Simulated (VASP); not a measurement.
These are PBEsol GGA, VASP's PBE PAW potentials (set 64) (plane waves; VASP) values and carry that method's errors.

A VASP calculation is set up with these files.

File POSCAR:
```
SiS2
1
   -2.7611789288     2.7611789288     4.2738852279
    2.7611789288    -2.7611789288     4.2738852279
    2.7611789288     2.7611789288    -4.2738852279
Si S
2 4
Direct
  0.7500000000   0.2500000000   0.5000000000
  1.0000000000   1.0000000000   1.0000000000
  0.0990796843   0.1250000000   0.4740796843
  0.8750000000   0.3490796843   0.9740796843
  0.6509203157   0.6250000000   0.5259203157
  0.3750000000   0.9009203157   0.0259203157
```

INCAR:
```
! general
SYSTEM = SiS2
PREC   = Accurate
ENCUT  = 400
LREAL  = .False.
LASPH  = .True.
ICHARG = 11

! electronic loop
EDIFF  = 1E-7
NELM   = 100
ALGO   = Normal

! smearing
ISMEAR = 0
SIGMA  = 0.05

! functional
GGA    = PS

! output
LWAVE  = .False.
LCHARG = .False.
LORBIT = 11
```

### KPOINTS
```
k-points along high-symmetry lines
10
Line-mode
Reciprocal
  0.000000   0.000000   0.000000 ! GAMMA
  0.000000   0.000000   0.500000 ! X

  0.000000   0.000000   0.500000 ! X
  0.250000   0.250000   0.250000 ! P

  0.250000   0.250000   0.250000 ! P
  0.000000   0.500000   0.000000 ! N

  0.000000   0.500000   0.000000 ! N
  0.000000   0.000000   0.000000 ! GAMMA

  0.000000   0.000000   0.000000 ! GAMMA
  0.500000   0.500000  -0.500000 ! M

  0.500000   0.500000  -0.500000 ! M
  0.352691   0.647309  -0.352691 ! S

 -0.352691   0.352691   0.352691 ! S_0
  0.000000   0.000000   0.000000 ! GAMMA

  0.000000   0.000000   0.500000 ! X
 -0.205383   0.205383   0.500000 ! R

  0.500000   0.500000  -0.205383 ! G
  0.500000   0.500000  -0.500000 ! M
```

POTCAR, in this order: Si S (PBE.64 set). Program: vasp_std. Read from the step before: CHGCAR.

The resulting files:

OSZICAR:
```
       N       E                     dE             d eps       ncg     rms          rms(c)
DAV:   1     0.138526085501E+03    0.13853E+03   -0.11563E+04  3600   0.108E+03
DAV:   2    -0.210218640516E+02   -0.15955E+03   -0.15248E+03  4888   0.202E+02
DAV:   3    -0.324191221842E+02   -0.11397E+02   -0.11280E+02  4432   0.600E+01
DAV:   4    -0.327109868420E+02   -0.29186E+00   -0.29062E+00  4736   0.106E+01
DAV:   5    -0.327173871950E+02   -0.64004E-02   -0.63967E-02  4236   0.159E+00
DAV:   6    -0.327176273298E+02   -0.24013E-03   -0.24010E-03  4852   0.285E-01
DAV:   7    -0.327176330404E+02   -0.57107E-05   -0.57106E-05  4256   0.444E-02
DAV:   8    -0.327176332699E+02   -0.22950E-06   -0.22950E-06  4608   0.853E-03
DAV:   9    -0.327176332803E+02   -0.10361E-07   -0.10382E-07  3308   0.164E-03
   1 F= -.32717633E+02 E0= -.32717633E+02  d E =-.372447E-15
```

**OUTCAR**
```
 val. band max:        2.9349110703   @ k =  -0.3135   0.3135   0.3135

 cond. band min:       5.8882994021   @ k =   0.0000   0.0000   0.0000



 k-point     1 :       0.0000    0.0000    0.0000
  band No.  band energies     occupation
      1     -11.3140      2.00000
      2      -8.9023      2.00000
      3      -8.9023      2.00000
      4      -8.3491      2.00000
      5      -5.3726      2.00000
      6      -1.9885      2.00000
      7      -1.9885      2.00000
      8      -1.3176      2.00000
      9      -1.1139      2.00000
     10      -0.4443      2.00000
     11       1.1289      2.00000
     12       1.4064      2.00000
     13       1.4064      2.00000
     14       2.4577      2.00000
     15       2.4577      2.00000
     16       2.8542      2.00000
     17       5.8883      0.00000
     18       6.9727      0.00000
     19       7.0816      0.00000
     20       8.6375      0.00000

 k-point     2 :       0.0000    0.0000    0.0556
  band No.  band energies     occupation
      1     -11.2979      2.00000
      2      -8.9286      2.00000
      3      -8.9077      2.00000
      4      -8.3597      2.00000
      5      -5.3464      2.00000
      6      -2.0975      2.00000
      7      -1.9696      2.00000
      8      -1.2074      2.00000
      9      -1.0818      2.00000
     10      -0.4543      2.00000
     11       1.1561      2.00000
     12       1.4092      2.00000
     13       1.4319      2.00000
     14       2.3719      2.00000
     15       2.4438      2.00000
     16       2.8234      2.00000
     17       5.9363      0.00000
     18       7.0264      0.00000
     19       7.1561      0.00000
     20       8.6241      0.00000

 k-point     3 :       0.0000    0.0000    0.1111
  band No.  band energies     occupation
      1     -11.2498      2.00000
      2      -9.0034      2.00000
      3      -8.9228      2.00000
      4      -8.3924      2.00000
      5      -5.2704      2.00000
      6      -2.3183      2.00000
...
```

The density is held fixed in this step, so its total energy and stress have no physical meaning.

The structure comes from a computed database's SiS2 entry (I-42d); how it stands against other phases isn't given here. It was relaxed first.
